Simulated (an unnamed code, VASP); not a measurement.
## AlN in two plane-wave programs

Wanted: the spread between two codes on one cell, functional and k mesh. The cell is taken from a series of runs on this material, whose earlier steps may have relaxed, scaled, displaced or heated it; both programs get it as it stands.

Main program and level: unnamed code; plane waves, with VASP 6.6.1 beside it; PBE.

### Step 1. Set-up

The cell holds 2 atoms: 1 Al and 1 N. Cell: a = 3.126 Å, b = 3.126 Å, c = 23.200 Å, α = 90.0°, β = 90.0°, γ = 120.0°. Vacuum lies along c.

### Step 2. VASP: G0W0 gap, PBE

Quasiparticle shifts depend on high empty states and on the cores, so they are the hardest test of two PAW sets.

Lines of VASP's logs that name or quote its potential files are left out.

The run reads the wave functions of an earlier VASP run, which isn't shown here.

INCAR

```
SYSTEM = AlN
PREC = Accurate
ENCUT = 450
ISMEAR = 0
SIGMA = 0.01
LREAL = .FALSE.
GGA = PE
NBANDS = 180
ALGO = EVGW0
NELMGW = 1
ENCUTGW = 54
NOMEGA = 64
PRECFOCK = Fast
NBANDSGW = 12
LWAVE = .FALSE.
LCHARG = .FALSE.
```

POSCAR

```
AlN
1.0
    3.1264613863      0.0000000000      0.0000000000
   -1.5632306931      2.7075949845      0.0000000000
    0.0000000000      0.0000000000     23.2000000000
Al N
1 1
Direct
    0.3333333333      0.6666666667      0.5000000517
    0.6666666667      0.3333333333      0.4999999483
```

KPOINTS

```
Automatic mesh
0
Gamma
3 3 1
0 0 0
```

The projector-augmented-wave data sets are Al_GW and N_GW (PBE family, release 64).

Started as:

```sh
export OMP_NUM_THREADS=3
mpirun -np 1 vasp_std
```

Numbers of over 12 decimals in the logs are rounded to 6 here.

The program printed:

```text
[banner, memory and clock lines left out]
running    1 mpi-ranks, on    1 nodes
 distrk:  each k-point on    1 cores,    1 groups
 distr:  one band on    1 cores,    1 groups
 Offloading initialized ...    1 GPUs detected
 POSCAR found type information on POSCAR AlN
 POSCAR found :  2 types and       2 ions
|                                                                             |
|           W    W    AA    RRRRR   N    N  II  N    N   GGGG   !!!           |
|           W    W   A  A   R    R  NN   N  II  NN   N  G    G  !!!           |
|           W    W  A    A  R    R  N N  N  II  N N  N  G       !!!           |
|           W WW W  AAAAAA  RRRRR   N  N N  II  N  N N  G  GGG   !            |
|           WW  WW  A    A  R   R   N   NN  II  N   NN  G    G                |
|           W    W  A    A  R    R  N    N  II  N    N   GGGG   !!!           |
|                                                                             |
|     The default for ENCUTGWSOFT is different in this version of VASP.       |
|     please manually set ENCUTGWSOFT =54 in the INCAR file.                  |
|                                                                             |

 LDA part: xc-table for (Slater+PW92), standard interpolation
 found WAVECAR, reading the header
 POSCAR, INCAR and KPOINTS ok, starting setup
 FFT: planning ... GRIDC
 FFT: planning ... GRID_SOFT
 FFT: planning ... GRID
 reading WAVECAR
 the WAVECAR file was read successfully
 initial charge from wavefunction

 The Fermi energy was updated, please check that it is located mid-gap
 values below the HOMO (VB) or above the LUMO (CB) will cause erroneous energies
 E-fermi :  -2.7386

 calculate exact exchange contribution
 the WAVEDER file was read successfully
energies w=
    0.000    0.000    0.354    0.000    0.706    0.000    1.058    0.000
    1.407    0.000    1.753    0.000    2.096    0.000    2.434    0.000
    2.769    0.000    3.099    0.000    3.425    0.000    3.746    0.000
    4.063    0.000    4.376    0.000    4.684    0.000    4.990    0.000
    5.291    0.000    5.591    0.000    5.887    0.000    6.182    0.000
    6.476    0.000    6.769    0.000    7.063    0.000    7.356    0.000
    7.652    0.000    7.949    0.000    8.249    0.000    8.553    0.000
    8.861    0.000    9.175    0.000    9.496    0.000    9.824    0.000
   10.162    0.000   10.509    0.000   10.869    0.000   11.242    0.000
   11.630    0.000   12.036    0.000   12.462    0.000   12.911    0.000
   13.385    0.000   13.889    0.000   14.428    0.000   15.005    0.000
   15.627    0.000   16.301    0.000   17.036    0.000   17.842    0.000
   18.732    0.000   19.721    0.000   20.830    0.000   22.082    0.000
   23.511    0.000   25.158    0.000   27.078    0.000   29.349    0.000
   32.076    0.000   35.412    0.000   39.587    0.000   44.957    0.000
   52.116    0.000   62.123    0.000   77.073    0.000  101.773    0.000
 responsefunction array rank=     186
 LDA part: xc-table for (Slater+PW92), standard interpolation

 allocating  64 responsefunctions rank=   186
 shmem allocating  64 responsefunctions rank=   186
 response function shared by NCSHMEM nodes    1
 Doing            64  frequencies on each core in blocks of            64
NQ=   1    0.0000    0.0000    0.0000,
|.........|.........|.........|.........|.........|.........|.........|.........
 performed         25000 updates of chi_q(r,r)
 total number of BLAS operations          4.80 Gflops
NQ=   2    0.3333    0.0000    0.0000,
|.........|.........|.........|.........|.........|.........|.........|.........
 performed         76000 updates of chi_q(r,r)
 total number of BLAS operations         17.72 Gflops
NQ=   3    0.3333    0.3333    0.0000,
|.........|.........|.........|.........|.........|.........|.........|.........
 performed        110000 updates of chi_q(r,r)
 total number of BLAS operations         27.21 Gflops
 resolving degeneracies of screened two electron integrals

 calculate QP shifts <psi_nk| G(iteration)W_0 |psi_nk>: iteration 1
 entering main loop
```

OUTCAR, selected parts (step 2):

```text
ion  position               nearest neighbor table
   1  0.333  0.667  0.500-   2 1.81   2 1.81   2 1.81
   2  0.667  0.333  0.500-   1 1.81   1 1.81   1 1.81

  LATTYP: Found a hexagonal cell.
 ALAT       =     3.1264613863
 C/A-ratio  =     7.4205298366

 Subroutine GETGRP returns: Found 12 space group operations
 (whereof 12 operations were pure point group operations)

The static configuration has the point symmetry D_3h.

 Found      3 irreducible k-points:

   k-points           NKPTS =      3   k-points in BZ     NKDIM =      9   number of bands    NBANDS=    180

   dimension x,y,z NGX =    24 NGY =   24 NGZ =  162
   dimension x,y,z NGXF=    48 NGYF=   48 NGZF=  324

   ENCUT  =  450.0 eV  33.07 Ry    5.75 a.u.   5.41  5.41 40.13*2*pi/ulx,y,z

   NELECT =       8.0000    total number of electrons

  energy-cutoff  :      450.00
  volume of cell :      196.39
      direct lattice vectors                 reciprocal lattice vectors
     3.126461386  0.000000000  0.000000000     0.319850424  0.184665728 -0.000000000
    -1.563230693  2.707594985  0.000000000     0.000000000  0.369331457  0.000000000
     0.000000000  0.000000000 23.200000000     0.000000000 -0.000000000  0.043103448

 k-points in reciprocal lattice and weights: Automatic mesh
   0.00000000  0.00000000  0.00000000       0.111
   0.33333333  0.00000000  0.00000000       0.667
   0.33333333  0.33333333  0.00000000       0.222

 E-fermi :  -2.7386

 QP shifts <psi_nk| G(iteration)W_0 |psi_nk>: iteration 1
 for sc-GW calculations column KS-energies equals QP-energies in previous step
 and V_xc(KS)=  KS-energies - (<T + V_ion + V_H > + <T+V_H+V_ion>^1  + <V_x>^1)
 k-point   1 :       0.0000    0.0000    0.0000
  band No.  KS-energies  QP-energies   sigma(KS)   V_xc(KS)     V^pw_x(r,r')   Z            occupation Imag(sigma)
      1     -17.8635     -20.8854     -18.5654     -15.4587     -25.1500       0.9727       2.0000       1.0786
      2      -6.4530      -8.4652     -14.1956     -11.6475     -16.2053       0.7897       2.0000       0.0433
      3      -4.8759      -6.4028     -18.5594     -16.6752     -21.2459       0.8104       2.0000       0.0399
      4      -4.8759      -6.4028     -18.5594     -16.6752     -21.2459       0.8104       2.0000       0.0399
      5      -1.2956      -0.0122      -5.3124      -6.7675      -3.3775       0.8820       0.0000      -0.0228
      6       0.6598       1.0872      -2.7226      -3.1912      -1.5290       0.9120       0.0000      -0.0198
      7       1.0819       0.6895      -0.9729      -0.5616      -0.2069       0.9539       0.0000      -0.0093
      8       1.6263       1.6245      -1.7565      -1.7546      -0.7099       0.9358       0.0000      -0.0138
    ...

 k-point   2 :       0.3333    0.0000    0.0000
  band No.  KS-energies  QP-energies   sigma(KS)   V_xc(KS)     V^pw_x(r,r')   Z            occupation Imag(sigma)
      1     -16.8954     -18.9576     -19.0850     -16.1923     -25.6507       0.7129       2.0000       0.8335
      2      -8.1074      -9.9840     -16.3308     -13.8896     -19.1754       0.7687       2.0000       0.0628
      3      -5.4518      -7.0823     -18.1250     -16.0873     -20.8269       0.8002       2.0000       0.0408
      4      -5.1353      -6.9406     -15.3906     -13.1557     -17.2885       0.8078       2.0000       0.0280
      5       1.1161       2.5352      -5.3178      -6.9443      -3.2323       0.8725       0.0000      -0.0321
      6       1.5746       3.0869      -5.7124      -7.4850      -3.7421       0.8532       0.0000      -0.0327
      7       3.3131       3.2551      -1.5953      -1.5334      -0.5623       0.9383       0.0000      -0.0140
      8       3.5248       3.3794      -1.4132      -1.2578      -0.3732       0.9357       0.0000      -0.0157
    ...

 k-point   3 :       0.3333    0.3333    0.0000
  band No.  KS-energies  QP-energies   sigma(KS)   V_xc(KS)     V^pw_x(r,r')   Z            occupation Imag(sigma)
      1     -16.2827     -18.1153     -19.7403     -16.8140     -26.1486       0.6262       2.0000       0.6613
      2      -8.0206      -9.8491     -16.2239     -13.8280     -19.0436       0.7632       2.0000       0.0670
      3      -7.7872      -9.7250     -16.2834     -13.7855     -19.0291       0.7758       2.0000       0.0632
      4      -4.1816      -5.7567     -16.8985     -14.9500     -18.8867       0.8084       2.0000       0.0262
      5       1.8079       3.4193      -5.1016      -6.9837      -2.5266       0.8561       0.0000      -0.0330
      6       3.8996       5.7289      -7.0156      -9.2880      -4.3001       0.8050       0.0000      -0.0722
      7       4.0894       5.4403      -4.4277      -5.9950      -2.0556       0.8619       0.0000      -0.0418
      8       4.9632       6.9837      -7.4842      -9.9063      -4.9323       0.8342       0.0000      -0.0651
    ...
```

### Step 3. The unnamed code: G0W0 gap, PBE

The unnamed code runs on its PAW soft_1 files.

The same cell, functional and mesh now go to the unnamed code, which takes its cutoff from its data sets.

input.yaml

```yaml
crystal:
  lattice:
    - [3.1264613863, 0.0, 0.0]
    - [-1.5632306931, 2.7075949845, 0.0]
    - [0.0, 0.0, 23.2]
  atoms:
    - { symbol: Al, position: [0.3333333333, 0.6666666667, 0.5000000517] }
    - { symbol: "N", position: [0.6666666667, 0.3333333333, 0.4999999483] }
  periodic: [true, true, false]
kpoints:
  mp_grid: { grid: [3, 3, 1] }
hamiltonian:
  xc: pbe
  pseudopotentials: { kind: paw, paw: { folder: soft_1 } }
scf:
  occupations: { method: fixed }
gw:
  n_empty_bands: 176
  ecut_chi: 54.0
  qp_bands: [v2, c2]
  qp_kpoints: band_edges
  screening: { model: contour_deformation }
```

Started as:

```sh
dft run input.yaml --threads 4 --pin off --max-ram 17510MiB --backend cpu --events-out ev --progress --plain --runs-dir out
```

The program printed:

```text
Warning: the atoms were moved onto the symmetric positions of the space group found under crystal.symmetry.tolerance 1.0e-5 (fractional; no operation is sought that the atoms, as they stand in a round, miss by more than twice it, and no atom is moved by as much as it), and the run uses the moved positions. Before a round's move an operation carried an atom to 2.40e-6 Å from where it should land, the largest such dist [...]
Engine: dft, aarch64-unknown-linux-gnu
Pseudopotentials: kind: paw
Pseudopotential: Al, paw, valence charge 3, recommended cutoff 420 eV (normal), soft_1/Al.paw
Pseudopotential: N, paw, valence charge 5, recommended cutoff 420 eV (normal), soft_1/N.paw
Functional definition: PBE
  parameter kappa = 0.804
  parameter beta = 0.066725
  exchange = pbe_x(kappa = kappa, mu = beta*pi^2/3)
  correlation = pbe_c(beta = beta)
Crystal: 2 atoms, lattice volume = 196.392 Å³
Basis set: ecut = 420 eV, 3809 PW (Γ)
Bands: 8, of which v1, the nominal top of the filled ones, is band 4 counted from 1 (3 counted from 0)
Symmetry: 12 space group operations
Space group: P-6m2 (ITA 187), of the structure as read, at distance tolerance 5.8e-5 Å
k-points: 3 of 9 (time reversal used)
Non-local potential: Al, projectors of the file, l = 0: 2, l = 1: 2, l = 2: 1
Non-local potential: N, projectors of the file, l = 0: 2, l = 1: 2, l = 2: 1
PAW form: soft (Blöchl's): semilocal exchange-correlation on the pseudo side does not see the compensation charge
PAW one-centre angular grid: Al, 110 points (default); XC on 64 Gauss nodes
PAW one-centre angular grid: N, 110 points (default); XC on 64 Gauss nodes
Initial density: superposition of atomic densities (neutral atoms: chi_scale 0, normalization atom)
Initial wavefunctions: pseudopotential atomic-orbital guess
Functional: x = pbe(κ = 0.804, μ = 0.219515), c = pbe(β = 0.066725)
SCF iter   1: F=—  HF=-927.097621 eV  |F-HF|=—  |Δ(HF+E_count)|=         —  Δρ=6.87e-2  dr2=1.29e1  ethr=3.10e-3  ⟨swp⟩=5.7  Hψ=189  notcnv=0  defer=6
preconditioner: auto → none  [insulator: Δε(μ)=6.060 eV  Ē_g=15.177 eV  n_scr=10 (ndim 8)  ℏωp=7.5 eV  f_vac=0.744  ε∞_Penn≈1.2]
SCF iter   2: F=—  HF=-924.104059 eV  |F-HF|=—  |Δ(HF+E_count)|=    2.99e0  Δρ=4.76e-2  dr2=3.37e0  ethr=3.10e-3  ⟨swp⟩=5.0  Hψ=103  notcnv=0  defer=6
SCF iter   3: F=—  HF=-923.204962 eV  |F-HF|=—  |Δ(HF+E_count)|=   8.99e-1  Δρ=1.07e-2  dr2=1.60e-1  ethr=3.10e-3  ⟨swp⟩=3.3  Hψ=75  notcnv=0  defer=6
SCF iter   4: F=—  HF=-923.173680 eV  |F-HF|=—  |Δ(HF+E_count)|=   3.13e-2  Δρ=2.60e-3  dr2=2.31e-2  ethr=2.00e-3  ⟨swp⟩=3.0  Hψ=52  notcnv=0  defer=6
SCF iter   5: F=—  HF=-923.166750 eV  |F-HF|=—  |Δ(HF+E_count)|=   6.93e-3  Δρ=9.36e-4  dr2=2.80e-3  ethr=2.89e-4  ⟨swp⟩=2.3  Hψ=43  notcnv=0  defer=6
SCF iter   6: F=—  HF=-923.165881 eV  |F-HF|=—  |Δ(HF+E_count)|=   8.70e-4  Δρ=1.03e-4  dr2=3.54e-5  ethr=3.50e-5  ⟨swp⟩=2.7  Hψ=41  notcnv=0  defer=6
SCF iter   7: F=—  HF=-923.165866 eV  |F-HF|=—  |Δ(HF+E_count)|=   1.45e-5  Δρ=3.95e-5  dr2=5.82e-6  ethr=4.43e-7  ⟨swp⟩=2.3  Hψ=39  notcnv=0  defer=6
SCF iter   8: F=-923.165865 eV  HF=-923.165865 eV  |F-HF|=1.75e-8  |Δ(HF+E_count)|=   1.52e-6  Δρ=4.08e-6  dr2=3.15e-8  ethr=1.25e-9  ⟨swp⟩=9.0  Hψ=230  notcnv=0
SCF 1 converged in 8 iterations: F = -923.165865 eV  dr2 = 3.15e-8
  greatest PAW one-centre occupation: 0.787 electrons in one spin orbital (limit 2), on the N atom at site 1 (counted from 0), in its partial waves of l = 0
NSCF: frozen V_eff on 3 k-points
G₀W₀ screening: q 1/3
[... further progress lines ...]
NSCF: frozen V_eff on 1 k-points
SCF converged after 8 iterations
Free energy (F): -923.165865 eV
Harris-Foulkes:  -923.165865 eV  (|F-HF|=1.75e-8)
Internal energy: -923.165865 eV  (E = F + TS)
E sigma→0 (E₀):  -923.165865 eV
Fermi energy:    -5.289115 eV
--- Per-component energies (eV) ---
  E_band       = -79.933370
  E_kinetic    = 153.348018
  E_local      = -3797.404972  (includes V_loc(G=0)·N_el)
  E_nonlocal   = 44.947028
  E_hartree    = 1823.906508
  E_xc         = -97.286877
  E_vxc        = -104.499266  (∫ρ·V_xc dr)
  E_paw        = -597.916123  (= ΣΔE_a)
  E_vpaw       = -24.133273  (= ΣTr[D̂ρ^β])
  E_aug_tail   = 0.000873  (compensation charges beyond the density's cutoff)
  E_ewald      = 1547.239682
  E_smearing   = -0.000000  (= −TS)
  E_closure    = 0.000000  (closes the sum)
  Σ components = -923.165865   (vs F -923.165865, Δ=0.00e0)
--- Band table (eV) ---
  k-point 0: bands = ["-18.9502", "-7.5528", "-5.9850", "-5.9850", "-2.4067", "-0.4437 (-0.4496°)", "0.1777", "0.6990"]
  k-point 1: bands = ["-17.9851", "-9.2053", "-6.5549", "-6.2391", "0.0065", "0.4736 (0.4737°)", "2.3149", "2.4457"]
  k-point 2: bands = ["-17.3753", "-9.1138", "-8.8819", "-5.2891", "0.7123", "2.7826", "2.9771", "3.8468"]
  ° read free of the cell's end (the report's vacuum.weakly_bound_levels)
--- G₀W₀: contour deformation, 6 samples at zero and on the imaginary axis and 1 off it, 9 q-points, 176 empty bands' worth ---
  eigenvalues of the whole cell's RPA ε∞ on this k-mesh (on a slab, of 1 + 4πα/V) = 1.1073, 1.6053, 1.6053; static W/v taken at q = 0 is 0.731472
  gw.qp_kpoints: band_edges: 3 of 3 stored k-points solved, in 1 pass; an edge of the gap read off the rows below is read off those points alone
    ik  band        ε_KS         Σx   Σc(E_QP)       V_xc       Z   E_QP_lin       E_QP  E_QP is
     0     3     -5.9850   -22.3938     3.6523   -17.8043  0.7511    -6.9440    -6.9222  root
     0     4     -5.9850   -22.3938     3.6523   -17.8043  0.7511    -6.9440    -6.9222  root
     0     5     -2.4067    -4.2420    -2.4808    -7.5782  0.8331    -1.5378    -1.5514  root
     0     6     -0.4437    -1.6594    -1.1420    -3.3298  0.8930     0.0884     0.0847  root
     1     3     -6.5549   -22.1731     3.7123   -17.4283  0.7474    -7.6155    -7.5874  root
     1     4     -6.2391   -17.9703     2.8956   -13.8751  0.7533    -7.4783    -7.4388  root
     1     5      0.0065    -3.9979    -2.6916    -7.6691  0.8219     1.0073     0.9860  root
     1     6      0.4736    -4.4259    -2.6187    -8.1350  0.8189     1.5958     1.5640  root
     2     3     -8.8819   -20.2962     3.9529   -15.0592  0.7233   -10.2237   -10.1660  root
     2     4     -5.2891   -19.5246     2.9124   -15.6001  0.7549    -6.3263    -6.3012  root
     2     5      0.7123    -3.8992    -3.3793    -8.3252  0.7979     1.7867     1.7590  root
     2     6      2.7826    -5.2493    -3.6830   -10.2204  0.7536     4.1207     4.0707  root
```

Elapsed: 6.2 s, on 4 threads of Arm Neoverse V1, shared host; peak memory 0.8 GiB.

Reading the cycles: dr2 is the Hartree energy of the density residual (eV), the measure of convergence; HF is the Harris–Foulkes estimate of the energy, which meets the free energy F at convergence.

### Step 4. Side by side

Known differences besides the potentials themselves: fixed occupations in the unnamed code, narrow Gaussian smearing in VASP; the unnamed code cuts the interaction across the vacuum, VASP repeats the sheet without a dipole correction; the cutoff is 420 eV in the unnamed code and 450 eV in VASP; VASP leaves aspherical gradient terms in its spheres out (LASPH is not set), the unnamed code keeps them; the unnamed code integrates over frequency by contour deformation, VASP on a grid of NOMEGA points; the unnamed code's G0W0 levels solve the quasiparticle equation, VASP's are linearised. Total energies have different zeros and are not compared.

The two programs side by side:

```
                   quantity  unnamed  VASP  difference
  G0W0 gap on the mesh (eV)    4.75  5.74       -0.99
Kohn-Sham gap under it (eV)    2.88  2.89        0.00
```

Where the cell holds vacuum, a pressure given here is an average over it and none of the material.

### Step 5. Outcome

```
difference in G0W0 gap on the mesh (G0W0 gap, PBE) : -0.99 eV
```

What this shows: The difference in G0W0 gap on the mesh is -0.99 eV (G0W0 gap, PBE). What causes the difference of the G0W0 gap, PBE pair stays open here. How closely two codes agree says nothing of how well the functional describes the real material.

[Lines on the potential files, build, host, timing and source positions are cut from VASP's logs without a mark.]

[Logs are printed without paths, hosts, clocks, repeated set-up lines and the standing remarks that a program may print on its own settings, such as how far it seeks lower states.]

[Hosts, paths, dates, database ids (printed as entryN), source tags and the programs' standing remarks are cut or masked in the printed files.]

[VASP runs that did not converge can be left out without a line of their own.]
